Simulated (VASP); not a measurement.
A convergence study with VASP on Ni3Ge (space group P1): a few settings are varied, all else stays as given below, so the limit is that of these other settings. The cell's lengths are 1 % over those of the tabulated start and all four atoms are moved off their ideal sites, so it is off equilibrium.

```
CELL_PARAMETERS angstrom
      3.56563     0.00000     0.00000
      0.00000     3.56563     0.00000
      0.00000     0.00000     3.56563
ATOMIC_POSITIONS crystal
  Ni 0.49591 0.00854 0.50480
  Ni 0.00197 0.49816 0.49166
  Ni 0.50002 0.50010 0.99813
  Ge 0.01910 0.99319 0.00541
```

These are PBEsol GGA, VASP's PBE PAW potentials (set 64) (plane waves; VASP 6.6.1) values and carry that method's errors. The last row used: 550 eV cut-off, 8×8×8 Γ-centred mesh, first-order Methfessel-Paxton smearing of 0.10 eV, potentials Ni Ge_d.

```
setting                      E (eV/atom)  pressure (GPa)  largest force (eV/Å)  electronic steps
---------------------------  -----------  --------------  --------------------  ----------------
ALGO = Normal, EDIFF = 1E-2      -6.1690           -2.87                 0.476                11
ALGO = Normal, EDIFF = 1E-3      -6.1691           -3.56                 0.474                11
ALGO = Normal, EDIFF = 1E-4      -6.1690           -7.50                 0.476                13
ALGO = Normal, EDIFF = 1E-5      -6.1690           -6.42                 0.475                14
ALGO = Normal, EDIFF = 1E-6      -6.1690           -6.16                 0.476                15
ALGO = Normal, EDIFF = 1E-7      -6.1690           -6.22                 0.476                17
ALGO = Normal, EDIFF = 1E-8      -6.1690           -6.20                 0.476                20
ALGO = Normal, EDIFF = 1E-9      -6.1690           -6.20                 0.476                22
ALGO = Fast, EDIFF = 1E-2        -6.1690           -9.36                 0.476                11
ALGO = Fast, EDIFF = 1E-3        -6.1690           -7.99                 0.475                12
ALGO = Fast, EDIFF = 1E-4        -6.1690           -5.45                 0.475                14
ALGO = Fast, EDIFF = 1E-5        -6.1690           -5.93                 0.475                15
ALGO = Fast, EDIFF = 1E-6        -6.1690           -6.11                 0.476                17
ALGO = Fast, EDIFF = 1E-7        -6.1690           -6.21                 0.476                18
ALGO = Fast, EDIFF = 1E-8        -6.1690           -6.20                 0.476                20
ALGO = Fast, EDIFF = 1E-9        -6.1690           -6.20                 0.476                55
ALGO = All, EDIFF = 1E-3         -6.1688           -6.37                 0.477                14
ALGO = All, EDIFF = 1E-4         -6.1690           -6.03                 0.477                17
ALGO = All, EDIFF = 1E-5         -6.1690           -6.33                 0.475                20
ALGO = All, EDIFF = 1E-6         -6.1690           -6.21                 0.476                23
ALGO = All, EDIFF = 1E-7         -6.1690           -6.18                 0.476                27
ALGO = All, EDIFF = 1E-8         -6.1690           -6.20                 0.476                30
ALGO = All, EDIFF = 1E-9         -6.1690           -6.20                 0.476                36
```

Left out are rungs that failed or repeat a setting and relaxations that didn't move; long series are thinned to 24 rows.

The structure comes from a computed database's Ni3Ge entry; how it stands against other phases isn't given here. The cell was not relaxed at this level, it is distorted from the ideal structure. The run is not spin-polarised, so no magnetic state was tried.
